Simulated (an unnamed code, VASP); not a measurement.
# GePt in two plane-wave programs, part 2 of 2

One calculation is typed for both programs; each brings its own data sets. How far apart do they land? The cell is generated by rule, not measured, and may not be a known phase. The cell is taken from a series of runs on this material, whose earlier steps may have relaxed, scaled, displaced or heated it; both programs get it as it stands.

VASP 6.6.1 and the unnamed code.

So far. Step 2 (unnamed code: single point, r2SCAN, pair 1): The run ends at a pressure of 0.19 GPa, with forces up to 0.061 eV/Å. Step 3 (VASP: single point, r2SCAN, pair 1): The run ends at a pressure of 0.26 GPa, with forces up to 0.056 eV/Å.

## 5. VASP: single point, r2SCAN, pair 2

Level of this step: r2SCAN; plane waves and PAW (Pt, Ge_d); invented cell (VASP).

A single point takes one fixed geometry, so differences don't come from the geometry; what else differs is listed under the comparison.

INCAR

```
SYSTEM = GePt
PREC = Accurate
ENCUT = 550
EDIFF = 1E-06
NELM = 120
ISMEAR = 1
SIGMA = 0.2
LREAL = .FALSE.
ALGO = Normal
METAGGA = R2SCAN
LASPH = .TRUE.
NBANDS = 30
LORBIT = 11
LWAVE = .FALSE.
LCHARG = .FALSE.
ISIF = 2
GGA_COMPAT = .FALSE.
LMIXTAU = .TRUE.
KPAR = 2
```

POSCAR

```
GePt
1.0
   -3.1569466852      0.0000000000      0.0000000000
    0.0000000000     -3.1569466852     -3.1569466852
    0.0000000000     -3.1569466852      3.1569466852
Pt Ge
2 2
Direct
    0.0000000000      0.4828643546      0.4737381988
    0.0000000000      0.0171356454      0.0262618012
    0.5000000000      0.9901632931      0.5150755711
    0.5000000000      0.5098367069      0.9849244289
```

KPOINTS

```
Automatic mesh
0
Gamma
14 10 10
0 0 0
```

Potentials, in the order of the species: Pt and Ge_d (PBE family, release 64).

Launch:

```sh
> mpirun -np 2 vasp_std
```

Numbers of over 12 decimals in the logs are rounded to 6 here.

What it wrote:

```text
[banner, memory and clock lines left out]
running    2 mpi-ranks, on    1 nodes
[...]
[... a notice as in an earlier step ...]

 LDA part: xc-table for (None), standard interpolation
 POSCAR, INCAR and KPOINTS ok, starting setup
[...]
entering main loop
       N       E                     dE             d eps       ncg     rms          rms(c)
DAV:   1     0.357005235618E+03    0.35701E+03   -0.24301E+04 32118   0.434E+03
DAV:   2    -0.693544115177E+02   -0.42636E+03   -0.40573E+03 25080   0.934E+02
DAV:   3    -0.137175561944E+03   -0.67821E+02   -0.64818E+02 27722   0.193E+02
DAV:   4    -0.140264436803E+03   -0.30889E+01   -0.30497E+01 29070   0.458E+01
[...]
DAV:  14    -0.130872503010E+03   -0.67859E-04   -0.88300E-05 27032   0.671E-02    0.102E-02
DAV:  15    -0.130872502006E+03    0.10037E-05   -0.11082E-05 23330   0.206E-02    0.379E-03
DAV:  16    -0.130872501881E+03    0.12578E-06   -0.49924E-06 23696   0.142E-02
   1 F= -.13087250E+03 E0= -.13087183E+03  d E =-.200374E-02
```

Hardware: 2 MPI ranks of Intel Xeon Platinum 8488C (Sapphire Rapids), shared host.

OUTCAR, selected parts (step 5):

```text
  Total       -0.1354886      1.2186081     -0.0019532      0.0000000      0.0528415      0.0000000
  in kB       -3.4497029     31.0272220     -0.0497299      0.0000000      1.3454076      0.0000000
  external PRESSURE =       9.1759297 kB  Pullay stress =       0.0000000 kB

 POSITION                                       TOTAL-FORCE (eV/Angst)
 -----------------------------------------------------------------------------------
      0.00000     -3.01994     -0.02881         0.000000     -0.105404     -0.028755
      0.00000     -0.13700      0.02881         0.000000      0.105404      0.028755
     -1.57847     -4.75196     -1.49983         0.000000     -0.004570      0.013167
     -1.57847     -4.71888      1.49983         0.000000      0.004570     -0.013167
 -----------------------------------------------------------------------------------
    total drift:                               -0.000000     -0.000000      0.000000

  FREE ENERGIE OF THE ION-ELECTRON SYSTEM (eV)
  ---------------------------------------------------
  free  energy   TOTEN  =      -130.8725018806 eV

  energy  without entropy=     -130.8704981356  energy(sigma->0) =     -130.87183397

[... 2 parts as in an earlier step ...]

[... 1 further part left out ...]
[key lines of the parts left out:]
E-fermi :   9.7891
```

The run ends at a pressure of 0.92 GPa, with forces up to 0.11 eV/Å.

## 6. The unnamed code: single point, r2SCAN, pair 2

The same cell, functional, mesh and smearing now go to the unnamed code, which takes its cutoff from its data sets.

The cell is taken from a series of runs on this material, whose earlier steps may have relaxed, scaled, displaced or heated it; both programs get it as it stands.

input.yaml

```yaml
crystal:
  lattice:
    - [-3.1569466852, 0.0, 0.0]
    - [0.0, -3.1569466852, -3.1569466852]
    - [0.0, -3.1569466852, 3.1569466852]
  atoms:
    - { symbol: Pt, position: [0.0, 0.4828643546, 0.4737381988] }
    - { symbol: Pt, position: [0.0, 0.0171356454, 0.0262618012] }
    - { symbol: Ge, position: [0.5, -0.0098367069, 0.5150755711] }
    - { symbol: Ge, position: [0.5, 0.5098367069, -0.0150755711] }
kpoints:
  mp_grid: { grid: [14, 10, 10] }
hamiltonian:
  xc: r2scan
scf:
  occupations: { method: methfessel_paxton, width: 0.2 }
output:
  forces: true
  stress: true
  eigenvalues: true
```

Launch:

```sh
> dft run input.yaml --threads 4 --pin off --max-ram 7168MiB --backend cpu --events-out ev --progress --plain --runs-dir out
```

What it wrote:

```text
[...]
Crystal: 4 atoms, lattice volume = 62.926 Å³
Basis set: ecut = 500 eV, 1583 PW (Γ), exchange–correlation on 96×144×144 points (64 copies of the dense FFT grid, shifted against one another)
Bands: 39, of which v1, the nominal top of the filled ones, is band 32 counted from 1 (31 counted from 0)
Symmetry: 4 space group operations
[...]
k-points: 416 of 1400
[...]
k-point 0: bands = [... 28 lower, 15.8097, 15.9292, 16.5218, 18.1889, 19.0502, 20.0666, 20.1881, 20.7720, ... 3 higher]
  k-point 1: bands = [... 28 lower, 15.7710, 15.7862, 16.5907, 18.3193, 19.2698, 19.9434, 20.2817, 20.5931, ... 3 higher]
  k-point 2: bands = [... 28 lower, 15.3907, 15.7001, 16.7813, 18.3231, 19.3676, 19.8525, 20.7951, 20.8572, ... 3 higher]
  k-point 415: bands = [... 28 lower, 14.9178, 15.1648, 16.7887, 16.8349, 18.1555, 18.3092, 19.3115, 19.3537, ... 3 higher]
[key lines of the parts left out:]
SCF converged after 8 iterations
Free energy (F): -33679.479782 eV
Fermi energy:    18.191880 eV
P = ⅓ Tr σ = 0.8302 GPa (8.302 kbar)
```

It took 58 s on 4 threads of Arm Neoverse N1, shared host; peak memory 1.2 GiB.

The run ends at a pressure of 0.83 GPa, with forces up to 0.099 eV/Å.

## 7. Comparison

What differs besides the data sets and the points named for the pairs above, as far as they apply: the data sets hold 64 valence electrons in the unnamed code (on its default PAW (the set named soft_2) files) and 48 in VASP. Total energies have different zeros and are not compared.

Both answers:

```
      quantity  unnamed  VASP  difference
pressure (GPa)    0.83  0.92       -0.09
```

Forces (eV/Å; atoms numbered as in POSCAR):

```
atom        unnamed x, y, z           VASP x, y, z
 Pt1  0.000, -0.094, -0.030  0.000, -0.105, -0.029
 Pt2    0.000, 0.094, 0.030    0.000, 0.105, 0.029
 Ge3   0.000, -0.001, 0.007   0.000, -0.005, 0.013
 Ge4   0.000, 0.001, -0.007   0.000, 0.005, -0.013
```

The forces differ by 5.5 meV/Å r.m.s., which is 12.3 % of the r.m.s. force of 0.045 eV/Å (both taken over all components).

## 8. Summary of results

* difference in pressure (single point, r2SCAN, pair 1): -0.072 GPa
* r.m.s. force difference (single point, r2SCAN, pair 2): 5.5 meV/Å

What this shows: The r.m.s. force difference is 5.5 meV/Å (single point, r2SCAN, pair 2), within the 12 meV/Å picked in this series as the mark of a large difference. The data sets hold unlike numbers of valence electrons (64 in the unnamed code and 48 in VASP), so part of the differences may come from the potentials. Such differences can come from data sets, numerical settings and the points named under the comparisons, not from the functional's error against experiment.

[Lines on the potential files, build, host, timing and source positions are cut from VASP's logs without a mark.]

[Logs are printed without paths, hosts, clocks, repeated set-up lines and the standing remarks that a program may print on its own settings, such as how far it seeks lower states.]

[Hosts, paths, dates, database ids (printed as entryN), source tags and the programs' standing remarks are cut or masked in the printed files.]

[VASP runs that did not converge can be left out without a line of their own.]
